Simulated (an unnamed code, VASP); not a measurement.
# Cross-check of TiSe2 (1T-TiSe2, 1 layer) between VASP and the unnamed code

Wanted: the spread between two codes on one cell, functional and k mesh. Of the first pair: The structure shown is the start of the unnamed-code relaxation below; VASP solves that cell, so the two are compared at the walk's first step.

Program: the unnamed code. Level of theory: plane waves, with VASP 6.6.1 beside it; PBE. Results are calculated unless marked as measured.

### Step 1. Starting point

The cell holds 3 atoms: 2 Se and 1 Ti. Cell: a = 3.540 Å, b = 3.540 Å, c = 18.405 Å, α = 90.0°, β = 90.0°, γ = 120.0°. Vacuum lies along c.

Coordinates:

```cif
data_structure
_symmetry_space_group_name_H-M 'P 1'
_symmetry_Int_Tables_number 1
_cell_length_a 3.5400
_cell_length_b 3.5400
_cell_length_c 18.4049
_cell_angle_alpha 90.000
_cell_angle_beta 90.000
_cell_angle_gamma 120.000
_cell_volume 199.74
loop_
_atom_site_label
_atom_site_type_symbol
_atom_site_fract_x
_atom_site_fract_y
_atom_site_fract_z
_atom_site_occupancy
Se1 Se 0.66667 0.33333 0.40750 1
Se2 Se 0.33333 0.66667 0.59250 1
Ti3 Ti 0.00000 0.00000 0.50000 1
```

### Step 2. The unnamed code: relaxation, PBE

The unnamed code runs on its default PAW (the set named soft_2) files.

The two programs are compared at the cell with which this relaxation starts, whose forces are those of its first step.

The input, input.yaml:

```yaml
crystal:
  lattice:
    - [3.54, 0.0, 0.0]
    - [-1.77, 3.0657299294, 0.0]
    - [0.0, 0.0, 18.4049375912]
  atoms:
    - { symbol: Se, position: [0.6666666667, 0.3333333333, 0.4074993443] }
    - { symbol: Ti, position: [0.0, 0.0, 0.5] }
    - { symbol: Se, position: [0.3333333333, 0.6666666667, 0.5925006557] }
kpoints:
  mp_grid: { grid: [12, 12, 1] }
hamiltonian:
  xc: pbe
scf:
  occupations: { method: fermi_dirac, width: 0.05 }
  convergence: { dr2_threshold: 1.0e-08 }
efield:
  axis: 3
  dipole_correction: true
  ramp_position: 0.97
  ramp_width: 0.04
relax:
  f_tol: 0.01
  cell: { fix: [c, alpha, beta] }
output:
  write_potential: true
  write_density: true
  volumetric_format: npy
```

Run with:

```sh
> dft run input.yaml --threads 2 --pin off --max-ram 4096MiB --backend cpu --events-out ev --progress --plain --runs-dir out
```

Numbers of over 12 decimals in the logs are rounded to 6 here.

What it wrote:

```text
Warning: relax.cell: scf.convergence.dr2_threshold = 1e-8 eV is looser than the 3e-10 eV advised for a relaxation that steers and ends on the stress (1e-10 eV for each atom of the cell: 3). What an SCF threshold leaves in a stress goes as its square root, and in the free energy as the threshold itself, and one threshold admits the most on a small cell: [figures from the program's tests cut] Set scf.convergence.dr2_threshold to 3e-10 eV or tighter. The threshold is an SCF's pass mark: one that does not reach it within its budget of iterations ends unconverged, or closes short of it on a stop that the run arms, and scf.convergence.dr2_threshold's page says what that costs each kind of run
Engine: dft, aarch64-unknown-linux-gnu
Pseudopotentials: kind: paw
Pseudopotential: Se, paw, valence charge 16, recommended cutoff 420 eV (normal), Se.paw
Pseudopotential: Ti, paw, valence charge 12, recommended cutoff 420 eV (normal), Ti.paw
Functional definition: PBE
  parameter kappa = 0.804
  parameter beta = 0.066725
  exchange = pbe_x(kappa = kappa, mu = beta*pi^2/3)
  correlation = pbe_c(beta = beta)
Crystal: 3 atoms, lattice volume = 199.743 Å³
Basis set: ecut = 420 eV, 3859 PW (Γ), exchange–correlation on 48×48×250 points (8 copies of the dense FFT grid, shifted against one another)
Bands: 27, of which v1, the nominal top of the filled ones, is band 22 counted from 1 (21 counted from 0)
Symmetry: 6 space group operations
k-points: 19 of 144 (time reversal used)
Non-local potential: Se, projectors of the file, l = 0: 2, l = 1: 2, l = 2: 3, l = 3: 1
Non-local potential: Ti, projectors of the file, l = 0: 3, l = 1: 2, l = 2: 3, l = 3: 1
PAW form: soft (Blöchl's): semilocal exchange-correlation on the pseudo side does not see the compensation charge
PAW one-centre angular grid: Se, 590 points (default); XC on 64 Gauss nodes
PAW one-centre angular grid: Ti, 590 points (default); XC on 64 Gauss nodes
Initial density: superposition of atomic densities (neutral atoms: chi_scale 0, normalization atom), corrected by the library's trained network
Initial wavefunctions: pseudopotential atomic-orbital guess
Functional: x = pbe(κ = 0.804, μ = 0.219515), c = pbe(β = 0.066725)
SCF iter   1: F=—  HF=-13440.968987 eV  |F-HF|=—  |Δ(HF+E_count)|=         —  Δρ=9.67e-4  dr2=1.63e-3  ethr=1.77e-3  p=0.000 e·Å  D=4.07e-4 V/Å  ΔV_dip=-0.01 eV  dr2_dipole=1.27e-6  V_vac-E_F(+/−)=5.45/5.46 eV  ⟨swp⟩=7.6  Hψ=2374  notcnv=0
efield: sawtooth ramp at fractional position 0.9700 (set: `efield.ramp_position`, or a place that a band, a saddle search or an elastic batch's reference lends), width 0.0400; the density the first Hamiltonian is built on has a dipole p = 0.000 e·Å; the dipole correction subtracts the counter field D = 4.07e-4 V/Å, which shifts the + side's vacuum level by -0.01 eV against the − side's; the planar-averaged density in the ramp window peaks in size at 5.6e-5 e/Å³
preconditioner: auto → LDOS  [insulator: Δε(μ)=0.127 eV  Ē_g=6.619 eV  σ=0.050 eV  W_gap=0.55  n_scr=30 (ndim 8)  ℏωp=10.5 eV  f_vac=0.634  D(μ)=0.80/eV (n_scr^D=4)  ε∞_Penn≈3.5  β→1.0]
SCF iter   2: F=—  HF=-13440.970636 eV  |F-HF|=—  |Δ(HF+E_count)|=   1.65e-3  Δρ=3.96e-4  dr2=2.88e-4  ethr=3.71e-6  p=-0.000 e·Å  D=-2.59e-4 V/Å  ΔV_dip=0.00 eV  dr2_dipole=4.67e-6  V_vac-E_F(+/−)=5.34/5.34 eV  ⟨swp⟩=2.8  Hψ=1138  notcnv=0
SCF iter   3: F=—  HF=-13440.970562 eV  |F-HF|=—  |Δ(HF+E_count)|=   7.37e-5  Δρ=1.56e-4  dr2=8.36e-5  ethr=6.55e-7  p=0.000 e·Å  D=3.65e-4 V/Å  ΔV_dip=-0.01 eV  dr2_dipole=1.14e-5  V_vac-E_F(+/−)=5.35/5.36 eV  ⟨swp⟩=2.9  Hψ=1013  notcnv=0
SCF iter   4: F=—  HF=-13440.970529 eV  |F-HF|=—  |Δ(HF+E_count)|=   3.31e-5  Δρ=6.51e-5  dr2=3.38e-5  ethr=1.90e-7  p=-0.000 e·Å  D=-2.82e-4 V/Å  ΔV_dip=0.01 eV  dr2_dipole=7.11e-6  V_vac-E_F(+/−)=5.35/5.35 eV  ⟨swp⟩=2.0  Hψ=623  notcnv=0
SCF iter   5: F=—  HF=-13440.970532 eV  |F-HF|=—  |Δ(HF+E_count)|=   2.50e-6  Δρ=3.25e-5  dr2=3.53e-6  ethr=7.69e-8  p=-0.000 e·Å  D=-6.85e-5 V/Å  ΔV_dip=0.00 eV  dr2_dipole=3.75e-7  V_vac-E_F(+/−)=5.35/5.35 eV  ⟨swp⟩=1.6  Hψ=531  notcnv=0
SCF iter   6: F=—  HF=-13440.970511 eV  |F-HF|=—  |Δ(HF+E_count)|=   2.12e-5  Δρ=7.59e-6  dr2=2.98e-7  ethr=8.02e-9  p=-0.000 e·Å  D=-2.99e-5 V/Å  ΔV_dip=0.00 eV  dr2_dipole=6.02e-8  V_vac-E_F(+/−)=5.35/5.35 eV  ⟨swp⟩=2.0  Hψ=641  notcnv=0
SCF iter   7: F=—  HF=-13440.970511 eV  |F-HF|=—  |Δ(HF+E_count)|=   3.26e-8  Δρ=2.06e-6  dr2=1.00e-8  ethr=6.78e-10  p=-0.000 e·Å  D=-6.08e-6 V/Å  ΔV_dip=0.00 eV  dr2_dipole=2.60e-10  V_vac-E_F(+/−)=5.35/5.35 eV  ⟨swp⟩=2.3  Hψ=645  notcnv=0
[...]
relax step   3: F+E_penalty+E_count = -13441.19161310 eV  Δ(F+E_penalty+E_count) = -2.186e-2 eV  max|allowed force component| = 6.206e-2 eV/Å  Δτ_max = 0.0382 Å  P = +0.150 GPa  Ω = 198.924 Å³  energy of the carried Pulay correction = +1.791e-5 eV  fix = [c, alpha, beta]  reactions: c +0.154 GPa  (7 SCF iters, accepted)
[...]
relax step   4: F+E_penalty+E_count = -13441.19211777 eV  Δ(F+E_penalty+E_count) = -5.047e-4 eV  max|allowed force component| = 2.404e-3 eV/Å  Δτ_max = 0.0038 Å  P = +0.016 GPa  Ω = 199.445 Å³  energy of the carried Pulay correction = +6.512e-6 eV  fix = [c, alpha, beta]  reactions: c +0.005 GPa  (6 SCF iters, accepted)
[...]
relax step   5: F+E_penalty+E_count = -13441.19211171 eV  Δ(F+E_penalty+E_count) = +6.059e-6 eV  max|allowed force component| = 2.417e-3 eV/Å  Δτ_max = 0.0000 Å  P = +0.016 GPa  Ω = 199.445 Å³  fix = [c, alpha, beta]  reactions: c +0.006 GPa  stress off target by 2.11e-2 GPa on what of the cell is left free  SCF on the basis re-selected at this cell (its energy is not comparable with the rows above)  (3 SCF iters)
basis re-selected at this cell: Δ(F+E_penalty+E_count) = +6.059e-6 eV, ΔP = +0.001 GPa vs the last step (what re-selecting the basis moved, of the pressure what is left beyond the Pulay correction that the steps carried, after the strain that the cell walked since its last selection, with what the two solves' SCF thresholds leave and, on support functions, any second-order correction that the steps lacked; it is no m [...]
SCF converged after 3 iterations
Free energy (F): -13441.192112 eV
Harris-Foulkes:  -13441.192112 eV  (|F-HF|=2.18e-11)
Internal energy: -13441.184300 eV  (E = F + TS)
E sigma→0 (E₀):  -13441.188206 eV
Entropy (-TS):   -0.007811 eV (-2.604 meV/atom)
Fermi energy:    -0.480747 eV
Dipole field:    D = 0.000010 V/Å  (p = 0.000011 e·Å, saw-weighted, corrected)
Work function:   Φ+ = 5.3528 eV   Φ− = 5.3530 eV
Levels:          The Fermi level and band energies are counted from a zero that moves with the ramp; work functions are not
--- Per-component energies (eV) ---
  E_band       = -1363.813592
  E_kinetic    = 508.395875
  E_local      = -32388.725407  (includes V_loc(G=0)·N_el)
  E_nonlocal   = -1185.251729
  E_hartree    = 15875.707712
  E_xc         = -306.462647
  E_vxc        = -318.992381  (∫ρ·V_xc dr)
  E_paw        = -4868.812135  (= ΣΔE_a)
  E_vpaw       = 269.345513  (= ΣTr[D̂ρ^β])
  E_aug_tail   = -0.001089  (compensation charges beyond the density's cutoff)
  E_efield     = 0.000000  (sawtooth field / dipole correction)
  E_vefield    = -0.000081  (∫n·V_field dr)
  E_ewald      = 8923.965121
  E_smearing   = -0.007811  (= −TS)
  E_closure    = -0.000000  (closes the sum)
  Σ components = -13441.192112   (vs F -13441.192112, Δ=0.00e0)
--- Forces (eV/Å), atoms counted from 1 ---
  atom   1  Se    -0.00000000     0.00000000    -0.00241245
  atom   2  Ti     0.00000000     0.00000000    -0.00000443
  atom   3  Se     0.00000000    -0.00000000     0.00241673
  max |Σ_I F_I| component: 1.42e-7 eV/Å
--- Stress (GPa, compression-positive) ---
        0.021092       0.000000      -0.000000
        0.000000       0.021092      -0.000000
       -0.000000      -0.000000       0.006072
  P = ⅓ Tr σ = 0.0161 GPa (0.161 kbar)
--- Band table (eV; the first three rows and the last of 19) ---
  k-point 0: bands = [... 18 lower, -2.6304, -1.8643, 0.0001, 0.0001, 0.0166, 0.0166, 0.3549, 3.0191, ... 1 higher]
  k-point 1: bands = [... 18 lower, -2.6108, -1.6191, -0.8476, -0.5190, 0.1325, 0.4960, 0.6424, 2.6361, ... 1 higher]
  k-point 2: bands = [... 18 lower, -2.5705, -2.0275, -1.3845, -0.9907, 0.0220, 0.8388, 0.9031, 2.1211, ... 1 higher]
  k-point 18: bands = [... 18 lower, -4.3656, -3.1109, -2.7129, -2.7129, 0.6679, 0.9742, 0.9742, 2.4332, ... 1 higher]
--- Relaxed structure (4 steps of the walk, 4 accepted, 1 SCFs on fresh bases) ---
  F+E_penalty+E_count = -13441.19211171 eV   max|allowed force component| = 2.417e-3 eV/Å   (the final SCF, on the basis selected at the relaxed cell)
  cell:  # Å, volume = 199.4448 Å³
    - [3.537357, -1.9562542990559675e-19, 0]
    - [-1.768678, 3.063441, 0]
    - [0, 0, 18.4049375912]
  atoms:
    - { symbol: Se, position: [0.666667, 0.333333, 0.415807] }
    - { symbol: Ti, position: [0, 0, 0.500000] }
    - { symbol: Se, position: [0.333333, 0.666667, 0.584193] }
```

Wall time 18 s (2 threads of Arm Neoverse V2, shared host); peak memory 0.45 GiB.

The column dr2 measures how far the density is from self-consistency, as an energy; F and HF (Harris–Foulkes) agree once it is small.

### Step 3. VASP: single point, PBE, start cell, pair 1

The same cell, functional, mesh and smearing now go to VASP, with its own data sets.

Lines of VASP's logs that name or quote its potential files are left out.

The input, INCAR:

```
SYSTEM = TiSe2
PREC = Accurate
ENCUT = 400
EDIFF = 1E-06
NELM = 120
ISMEAR = -1
SIGMA = 0.05
LREAL = .FALSE.
ALGO = Normal
GGA = PE
NBANDS = 18
LASPH = .TRUE.
LORBIT = 11
LWAVE = .FALSE.
LCHARG = .FALSE.
ISIF = 2
LDIPOL = .TRUE.
IDIPOL = 3
DIPOL = 0.5 0.5 0.5
LVHAR = .TRUE.
GGA_COMPAT = .FALSE.
NELMDL = -8
```

The input, POSCAR:

```
TiSe2
1.0
    3.5400000000      0.0000000000      0.0000000000
   -1.7700000000      3.0657300000      0.0000000000
    0.0000000000      0.0000000000     18.4049380000
Se Ti
2 1
Direct
    0.6666666667      0.3333333333      0.4074993352
    0.3333333333      0.6666666667      0.5925006648
    0.0000000000      0.0000000000      0.5000000000
```

The input, KPOINTS:

```
Automatic mesh
0
Gamma
12 12 1
0 0 0
```

Potentials, in the order of the species: Se and Ti_sv (PBE family, release 64).

Run with:

```sh
> mpirun -np 1 vasp_std
```

What it wrote:

```text
[banner, memory and clock lines left out]
running    1 mpi-ranks, on    1 nodes
 distrk:  each k-point on    1 cores,    1 groups
 distr:  one band on    1 cores,    1 groups

 POSCAR found type information on POSCAR SeTi
 POSCAR found :  2 types and       3 ions
 LDA part: xc-table for (Slater+PW92), standard interpolation
 POSCAR, INCAR and KPOINTS ok, starting setup
 FFT: planning ... GRIDC
 FFT: planning ... GRID_SOFT
 FFT: planning ... GRID
 WAVECAR not read
 entering main loop
       N       E                     dE             d eps       ncg     rms          rms(c)
DAV:   1     0.141817000677E+03    0.14182E+03   -0.10170E+04   828   0.892E+02
DAV:   2    -0.116106119637E+01   -0.14298E+03   -0.14062E+03   896   0.236E+02
DAV:   3    -0.204268161886E+02   -0.19266E+02   -0.19172E+02  1160   0.766E+01
DAV:   4    -0.214225402383E+02   -0.99572E+00   -0.99396E+00   960   0.155E+01
DAV:   5    -0.214979671512E+02   -0.75427E-01   -0.75411E-01  1060   0.336E+00
DAV:   6    -0.214987825373E+02   -0.81539E-03   -0.81532E-03  1004   0.407E-01
DAV:   7    -0.214988144310E+02   -0.31894E-04   -0.31893E-04  1016   0.618E-02
DAV:   8    -0.214988146894E+02   -0.25840E-06   -0.25833E-06  1006   0.682E-03    0.118E+01
DAV:   9    -0.208660322039E+02    0.63278E+00   -0.48858E+01   802   0.441E+01    0.165E+01
DAV:  10    -0.186715021485E+02    0.21945E+01   -0.50758E+01   888   0.415E+01    0.606E+00
DAV:  11    -0.179942156160E+02    0.67729E+00   -0.38869E+00   748   0.141E+01    0.125E+00
DAV:  12    -0.180093708149E+02   -0.15155E-01   -0.20281E-01   898   0.294E+00    0.147E+00
DAV:  13    -0.179831567940E+02    0.26214E-01   -0.19366E-01   860   0.288E+00    0.323E-01
DAV:  14    -0.179849679820E+02   -0.18112E-02   -0.39995E-02   768   0.143E+00    0.468E-01
[...]
DAV:  19    -0.179810860865E+02   -0.45029E-04   -0.58428E-05   854   0.566E-02    0.113E-02
DAV:  20    -0.179811583160E+02   -0.72230E-04   -0.39395E-05   820   0.393E-02    0.886E-03
DAV:  21    -0.179811842194E+02   -0.25903E-04   -0.14100E-05   830   0.248E-02    0.243E-03
DAV:  22    -0.179812292202E+02   -0.45001E-04   -0.19033E-06   676   0.536E-03    0.232E-03
DAV:  23    -0.179812564767E+02   -0.27257E-04   -0.17847E-06   710   0.480E-03    0.125E-03
DAV:  24    -0.179812683216E+02   -0.11845E-04   -0.81168E-07   672   0.270E-03    0.409E-04
DAV:  25    -0.179812710539E+02   -0.27323E-05   -0.15960E-07   576   0.147E-03    0.198E-04
DAV:  26    -0.179812715803E+02   -0.52639E-06   -0.29910E-08   470   0.566E-04
   1 F= -.17981272E+02 E0= -.17977738E+02  d E =-.706720E-02
```

(Continued in part 2 of 2.)

[Lines on the potential files, build, host, timing and source positions are cut from VASP's logs without a mark.]

[Logs are printed without paths, hosts, clocks, repeated set-up lines and the standing remarks that a program may print on its own settings, such as how far it seeks lower states.]

[Hosts, paths, dates, database ids (printed as entryN), source tags and the programs' standing remarks are cut or masked in the printed files.]

[VASP runs that did not converge can be left out without a line of their own.]
